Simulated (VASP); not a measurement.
Method: r2SCAN meta-GGA, VASP's PBE PAW potentials (set 64) (plane waves; VASP).

A VASP calculation is set up with these files.

**POSCAR**
```
PtS
1
    3.4942257162     0.0000000000     0.0000000000
    0.0000000000     3.4942257162     0.0000000000
    0.0000000000     0.0000000000     6.1160099357
Pt S
2 2
Direct
  0.5000000000   0.0000000000   0.5000000000
  0.0000000000   0.5000000000   0.0000000000
  0.0000000000   0.0000000000   0.7500000000
  0.0000000000   0.0000000000   0.2500000000
```

**INCAR**
```
ALGO = Normal
EDIFF = 1E-6
EDIFFG = -0.02
ENCUT = 400
IBRION = 2
ISIF = 3
ISMEAR = 0
LASPH = .True.
LCHARG = .False.
LMAXMIX = 6
LMIXTAU = .True.
LREAL = .False.
LWAVE = .False.
METAGGA = R2SCAN
NELM = 100
NSW = 60
PREC = Accurate
SIGMA = 0.05
SYSTEM = PtS
```

KPOINTS:
```
Automatic mesh
0
Gamma
6 6 4
0 0 0
```

POTCAR, in this order: Pt S (PBE.64 set). Program: vasp_std.

What VASP printed:

File OUTCAR:
```
 ion  position               nearest neighbor table
   1  0.500  0.000  0.500-   3 2.32   4 2.32   3 2.32   4 2.32
   2  0.000  0.500  0.000-   3 2.32   4 2.32   3 2.32   4 2.32
   3  0.000  0.000  0.750-   1 2.32   2 2.32   2 2.32   1 2.32
   4  0.000  0.000  0.250-   1 2.32   2 2.32   2 2.32   1 2.32
  LATTYP: Found a simple tetragonal cell.
 ALAT       =     3.4942257162
 C/A-ratio  =     1.7503190785
 Subroutine PRICEL returns:
 Original cell was already a primitive cell.
 Subroutine GETGRP returns: Found 16 space group operations
The static configuration has the point symmetry D_2h.
 The point group associated with its full space group is D_4h.
The dynamic configuration has the point symmetry D_2h.
 Subroutine INISYM returns: Found 16 space group operations
 Subroutine IBZKPT returns following result:
 Found     30 irreducible k-points:

 Following reciprocal coordinates:
            Coordinates               Weight
  0.000000  0.000000  0.000000      1.000000
  0.166667  0.000000  0.000000      4.000000
  0.333333  0.000000  0.000000      4.000000
  0.500000  0.000000  0.000000      2.000000
  0.166667  0.166667  0.000000      4.000000
  0.333333  0.166667  0.000000      8.000000
  0.500000  0.166667  0.000000      4.000000
  0.333333  0.333333  0.000000      4.000000
  0.500000  0.333333  0.000000      4.000000
  0.500000  0.500000  0.000000      1.000000
  0.000000  0.000000  0.250000      2.000000
  0.166667  0.000000  0.250000      8.000000
  0.333333  0.000000  0.250000      8.000000
  0.500000  0.000000  0.250000      4.000000
  0.166667  0.166667  0.250000      8.000000
  0.333333  0.166667  0.250000     16.000000
  0.500000  0.166667  0.250000      8.000000
  0.333333  0.333333  0.250000      8.000000
  0.500000  0.333333  0.250000      8.000000
  0.500000  0.500000  0.250000      2.000000
  0.000000  0.000000  0.500000      1.000000
  0.166667  0.000000  0.500000      4.000000
  0.333333  0.000000  0.500000      4.000000
  0.500000  0.000000  0.500000      2.000000
  0.166667  0.166667  0.500000      4.000000
  0.333333  0.166667  0.500000      8.000000
  0.500000  0.166667  0.500000      4.000000
  0.333333  0.333333  0.500000      4.000000
  0.500000  0.333333  0.500000      4.000000
  0.500000  0.500000  0.500000      1.000000
   k-points           NKPTS =     30   k-points in BZ     NKDIM =     30   number of bands    NBANDS=     20
   number of dos      NEDOS =    301   number of ions     NIONS =      4
   total plane-waves  NPLWV =  23040
   dimension x,y,z NGX =    24 NGY =   24 NGZ =   40
   dimension x,y,z NGXF=    48 NGYF=   48 NGZF=   80
   ions per type =               2   2
   PREC   = accura    normal or accurate (medium, high low for compatibility)
   ISTART =      0    job   : 0-new  1-cont  2-samecut
   ICHARG =      2    charge: 1-file 2-atom 10-const
   ISPIN  =      1    spin polarized calculation?
   LNONCOLLINEAR =      F non collinear calculations
   LSORBIT =      F    spin-orbit coupling
   INIWAV =      1    electr: 0-lowe 1-rand  2-diag
   ENCUT  =  400.0 eV  29.40 Ry    5.42 a.u.   5.70  5.70  9.97*2*pi/ulx,y,z
   NELM   =    100;   NELMIN=  2; NELMDL= -5     # of ELM steps
   EDIFF  = 0.1E-05   stopping-criterion for ELM
   LREAL  =      F    real-space projection
   NLSPLINE    = F    spline interpolate recip. space projectors
   LMAXMIX     =    6 max onsite mixed and CHGCAR
   VOSKOWN=      0    Vosko Wilk Nusair interpolation
   EDIFFG = -.2E-01   stopping-criterion for IOM
   NSW    =     60    number of steps for IOM
   NBLOCK =      1;   KBLOCK =     60    inner block; outer block
   IBRION =      2    ionic relax: 0-MD 1-quasi-New 2-CG
   NFREE  =      1    steps in history (QN), initial steepest desc. (CG)
...
```

OSZICAR:
```
       N       E                     dE             d eps       ncg     rms          rms(c)
DAV:   1     0.488418283220E+02    0.48842E+02   -0.13649E+04  1200   0.121E+03
DAV:   2    -0.122697558742E+03   -0.17154E+03   -0.16223E+03  1428   0.257E+02
DAV:   3    -0.130959984218E+03   -0.82624E+01   -0.81110E+01  1456   0.570E+01
DAV:   4    -0.131113222107E+03   -0.15324E+00   -0.15294E+00  1380   0.837E+00
DAV:   5    -0.131117732532E+03   -0.45104E-02   -0.45075E-02  1456   0.131E+00    0.216E+01
DAV:   6    -0.123831101641E+03    0.72866E+01   -0.78103E+00  1240   0.245E+01    0.123E+01
DAV:   7    -0.120783874244E+03    0.30472E+01   -0.11570E+00  1356   0.928E+00    0.655E+00
DAV:   8    -0.121067114442E+03   -0.28324E+00   -0.56912E-01  1272   0.565E+00    0.147E+00
DAV:   9    -0.120926326711E+03    0.14079E+00   -0.33003E-01  1248   0.448E+00    0.582E-01
DAV:  10    -0.121145323686E+03   -0.21900E+00   -0.69693E-02  1236   0.192E+00    0.205E-01
DAV:  11    -0.121166670441E+03   -0.21347E-01   -0.13288E-02  1400   0.843E-01    0.203E-01
DAV:  12    -0.121162832915E+03    0.38375E-02   -0.34633E-03  1272   0.434E-01    0.147E-01
DAV:  13    -0.121163213281E+03   -0.38037E-03   -0.32164E-03  1220   0.508E-01    0.873E-02
DAV:  14    -0.121166263437E+03   -0.30502E-02   -0.16263E-03  1232   0.288E-01    0.106E-01
DAV:  15    -0.121165685490E+03    0.57795E-03   -0.92084E-05  1332   0.849E-02    0.976E-02
DAV:  16    -0.121166252795E+03   -0.56730E-03   -0.94665E-05  1232   0.856E-02    0.483E-02
DAV:  17    -0.121166797115E+03   -0.54432E-03   -0.35484E-04  1292   0.138E-01    0.195E-02
DAV:  18    -0.121166805163E+03   -0.80488E-05   -0.10542E-05  1472   0.233E-02    0.202E-02
DAV:  19    -0.121166805283E+03   -0.11979E-06   -0.16639E-07   748   0.331E-03
   1 F= -.12116681E+03 E0= -.12116681E+03  d E =-.121167E+03
```

**OUTCAR**
```
------------------------ aborting loop because EDIFF is reached ----------------------------------------
  FORCE on cell =-STRESS in cart. coord.  units (eV):
  Direction    XX          YY          ZZ          XY          YZ          ZX
  --------------------------------------------------------------------------------------
  Total        0.0357181      0.0357181     -0.0724987     -0.0000000      0.0000000      0.0000000
  in kB        0.7663537      0.7663537     -1.5555031     -0.0000000      0.0000000      0.0000000
  external PRESSURE =      -0.0075986 kB  Pullay stress =       0.0000000 kB
  volume of cell :       74.67
      direct lattice vectors                 reciprocal lattice vectors
     3.494225716  0.000000000  0.000000000     0.286186435  0.000000000  0.000000000
     0.000000000  3.494225716  0.000000000     0.000000000  0.286186435  0.000000000
     0.000000000  0.000000000  6.116009936     0.000000000  0.000000000  0.163505294
 POSITION                                       TOTAL-FORCE (eV/Angst)
 -----------------------------------------------------------------------------------
      1.74711      0.00000      3.05800         0.000000      0.000000      0.000000
      0.00000      1.74711      0.00000         0.000000      0.000000      0.000000
      0.00000      0.00000      4.58701        -0.000000      0.000000     -0.000000
      0.00000      0.00000      1.52900         0.000000      0.000000     -0.000000
 -----------------------------------------------------------------------------------
    total drift:                                0.000000      0.000000     -0.000000
  FREE ENERGIE OF THE ION-ELECTRON SYSTEM (eV)
  ---------------------------------------------------
  free  energy   TOTEN  =      -121.1668052832 eV

  energy  without entropy=     -121.1668052832  energy(sigma->0) =     -121.16680528

 reached required accuracy - stopping structural energy minimisation
```
(Selected blocks of OUTCAR.)

The structure comes from a computed database's PtS entry (P4_2/mmc), a phase known from measurement. It was relaxed first. The start is the result of an earlier pass.
